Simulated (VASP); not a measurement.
Output of a VASP run:

File OSZICAR:
```
       N       E                     dE             d eps       ncg     rms          rms(c)
DAV:   1     0.432282231861E+03    0.43228E+03   -0.19338E+04  5908   0.325E+03
DAV:   2     0.324272470702E+02   -0.39985E+03   -0.38457E+03  5440   0.651E+02
DAV:   3    -0.391919868600E+02   -0.71619E+02   -0.68088E+02  5488   0.208E+02
DAV:   4    -0.428525833067E+02   -0.36606E+01   -0.36074E+01  6658   0.583E+01
DAV:   5    -0.429424919775E+02   -0.89909E-01   -0.89737E-01  6548   0.928E+00    0.230E+01
DAV:   6    -0.524271279967E+02   -0.94846E+01   -0.56456E+01  6848   0.105E+02    0.486E+01
DAV:   7    -0.431543168334E+02    0.92728E+01   -0.72343E+01  6776   0.971E+01    0.225E+01
DAV:   8    -0.388471030098E+02    0.43072E+01   -0.12966E+01  6594   0.628E+01    0.483E+00
DAV:   9    -0.389617789660E+02   -0.11468E+00   -0.22297E+00  6274   0.136E+01    0.315E+00
DAV:  10    -0.388983182749E+02    0.63461E-01   -0.20593E-01  7534   0.604E+00    0.150E+00
DAV:  11    -0.389009043920E+02   -0.25861E-02   -0.43272E-02  6948   0.195E+00    0.645E-01
DAV:  12    -0.389032231459E+02   -0.23188E-02   -0.76270E-03  7586   0.107E+00    0.439E-01
DAV:  13    -0.389042005546E+02   -0.97741E-03   -0.26426E-03  7852   0.628E-01    0.278E-01
DAV:  14    -0.389048026985E+02   -0.60214E-03   -0.29935E-03  8060   0.723E-01    0.137E-01
DAV:  15    -0.389047977148E+02    0.49837E-05   -0.48922E-04  7388   0.215E-01    0.575E-02
DAV:  16    -0.389048000710E+02   -0.23562E-05   -0.55532E-05  5750   0.994E-02    0.234E-02
DAV:  17    -0.389047994914E+02    0.57958E-06   -0.41897E-06  4866   0.266E-02
   1 F= -.38904799E+02 E0= -.38904460E+02  d E =-.389048E+02  mag=     4.4765
       N       E                     dE             d eps       ncg     rms          rms(c)
DAV:   1    -0.389096564275E+02   -0.48564E-02   -0.96017E-02  6036   0.418E+00    0.540E-01
DAV:   2    -0.389074228964E+02    0.22335E-02   -0.23815E-02  6224   0.243E+00    0.472E-01
DAV:   3    -0.389094710539E+02   -0.20482E-02   -0.20289E-02  6594   0.248E+00    0.889E-01
DAV:   4    -0.389053147125E+02    0.41563E-02   -0.10445E-02  7006   0.178E+00    0.185E-01
DAV:   5    -0.389048734608E+02    0.44125E-03   -0.85771E-04  7396   0.321E-01    0.592E-02
DAV:   6    -0.389048423100E+02    0.31151E-04   -0.11439E-04  6432   0.116E-01    0.276E-02
DAV:   7    -0.389048346215E+02    0.76884E-05   -0.16832E-05  6412   0.567E-02    0.122E-02
DAV:   8    -0.389048343047E+02    0.31685E-06   -0.25240E-06  4188   0.192E-02
   2 F= -.38904834E+02 E0= -.38904406E+02  d E =-.348132E-04  mag=     4.4443
       N       E                     dE             d eps       ncg     rms          rms(c)
DAV:   1    -0.389059892427E+02   -0.11546E-02   -0.21163E-02  6020   0.197E+00    0.253E-01
DAV:   2    -0.389054955263E+02    0.49372E-03   -0.52420E-03  6226   0.114E+00    0.220E-01
DAV:   3    -0.389059371574E+02   -0.44163E-03   -0.44920E-03  6630   0.115E+00    0.412E-01
DAV:   4    -0.389050330760E+02    0.90408E-03   -0.22330E-03  7128   0.835E-01    0.872E-02
DAV:   5    -0.389049363480E+02    0.96728E-04   -0.18834E-04  7370   0.152E-01    0.275E-02
DAV:   6    -0.389049294313E+02    0.69167E-05   -0.25513E-05  6464   0.556E-02    0.127E-02
DAV:   7    -0.389049276749E+02    0.17564E-05   -0.36520E-06  4870   0.267E-02    0.570E-03
DAV:   8    -0.389049276046E+02    0.70308E-07   -0.56009E-07  2802   0.871E-03
   3 F= -.38904928E+02 E0= -.38904538E+02  d E =-.128113E-03  mag=     4.4591
```

OUTCAR:
```
------------------------ aborting loop because EDIFF is reached ----------------------------------------
  FORCE on cell =-STRESS in cart. coord.  units (eV):
  Direction    XX          YY          ZZ          XY          YZ          ZX
  --------------------------------------------------------------------------------------
  Total        0.0511314      0.0511314     -0.0242588      0.0000000     -0.0000000      0.0000000
  in kB        1.3146616      1.3146619     -0.6237271      0.0000000     -0.0000000      0.0000000
  external PRESSURE =       0.6685321 kB  Pullay stress =       0.0000000 kB
  volume of cell :       62.31
      direct lattice vectors                 reciprocal lattice vectors
     3.887511927  0.000000000 -0.000000000     0.257233937  0.148514066 -0.000000000
    -1.943755964  3.366684480  0.000000000    -0.000000000  0.297028131 -0.000000000
     0.000000000  0.000000000  4.761134150     0.000000000  0.000000000  0.210033989
 POSITION                                       TOTAL-FORCE (eV/Angst)
 -----------------------------------------------------------------------------------
     -0.00000      0.00000      3.55198         0.000000      0.000000      0.009422
     -0.00000      0.00000      1.20916         0.000000      0.000000     -0.009422
      1.94376      1.12223      4.76113        -0.000000     -0.000000      0.000000
      1.94376      1.12223      2.38057        -0.000000     -0.000000     -0.000000
     -0.00000      2.24446      4.76113        -0.000000      0.000000     -0.000000
 -----------------------------------------------------------------------------------
    total drift:                               -0.000276      0.000163      0.000000
  FREE ENERGIE OF THE ION-ELECTRON SYSTEM (eV)
  ---------------------------------------------------
  free  energy   TOTEN  =       -38.9049276046 eV

  energy  without entropy=      -38.9037590524  energy(sigma->0) =      -38.90453809

 total charge

# of ion       s       p       d       tot
------------------------------------------
    1        0.449   0.551   6.395   7.395
    2        0.449   0.551   6.395   7.395
    3        0.492   0.685   6.621   7.798
    4        1.112   1.281  10.095  12.487
    5        1.141   1.377  10.138  12.656
--------------------------------------------------
tot          3.643   4.446  39.644  47.732

 magnetization (x)

# of ion       s       p       d       tot
------------------------------------------
    1        0.002   0.007   1.741   1.749
    2        0.002   0.007   1.741   1.749
    3       -0.000  -0.011   1.062   1.050
    4       -0.008  -0.079   0.002  -0.084
    5       -0.001  -0.064   0.014  -0.052
--------------------------------------------------
tot         -0.006  -0.140   4.559   4.412

 reached required accuracy - stopping structural energy minimisation
```
(Selected blocks of OUTCAR.)

POSCAR:
```
Fe3Ge2
1
    3.8882137538    -0.0000000000     0.0000000000
   -1.9441068769     3.3672922793    -0.0000000000
   -0.0000000000     0.0000000000     4.7665812298
Fe Ge
3 2
Direct
  0.0000000000   0.0000000000   0.7459406351
  0.0000000000   1.0000000000   0.2540593649
  0.6666670000   0.3333330000   1.0000000000
  0.6666670000   0.3333330000   0.5000000000
  0.3333330000   0.6666670000   1.0000000000
```

Task: Reconstruct the remaining input files.

Result: Several could match; the one computed here: the input of the run itself, LDA (Ceperley-Alder, Perdew-Zunger), plane waves, VASP's LDA PAW potentials (set 64).

INCAR:
```
PREC = Accurate
ISPIN = 2   # spin-polarised
NELM = 100
LMAXMIX = 4
LWAVE = .FALSE.
LORBIT = 10
ISMEAR = 1   # Methfessel-Paxton
LREAL = .FALSE.   # projection in real space or not
EDIFFG = -0.02   # ionic stop
ISIF = 3   # ions, shape and volume
SIGMA = 0.1
NSW = 60   # most ionic steps
IBRION = 2
LASPH = .TRUE.   # aspherical one-centre terms
LCHARG = .FALSE.
SYSTEM = Fe3Ge2
ALGO = Normal
ENCUT = 400   # plane-wave cut-off (eV)
EDIFF = 1E-6
```

KPOINTS:
```
Automatic mesh
0
Gamma
8 8 6
0 0 0
```

POTCAR, in this order: Fe Ge_d (LDA.64 set). Program: vasp_std. The INCAR's line for the spin-polarised start is left out here.

The run has a spin-polarised start.

The structure comes from a computed database's Fe3Ge2 entry (P-6m2); how it stands against other phases isn't given here. This run relaxes it. Symmetry was kept, so distortions that lower it aren't found. The start is the result of an earlier pass.
